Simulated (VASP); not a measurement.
Here is the system:

```
Ta
1.0
   -1.64301     1.68438     1.65506
    1.64301    -1.68438     1.65506
    1.64301     1.68438    -1.65506
Ta
1
Direct
  0.00000   0.00000   0.00000
```

Level of theory: PBE GGA, VASP's PBE PAW potentials (set 64) (plane waves; VASP). Run with 400 eV cut-off, 14×14×14 Γ-centred mesh, first-order Methfessel-Paxton smearing of 0.10 eV, potentials Ta_pv.

Give the stress tensor in GPa (positive for a compressed cell).

```
 0.96   0.00   0.00
 0.00  -2.44   0.00
 0.00   0.00   0.37
```
The pressure is its mean diagonal, -0.37 GPa.

The compound is Ta in the bcc structure. The cell was not relaxed at this level, and the lattice is strained from cubic to orthorhombic (Immm).
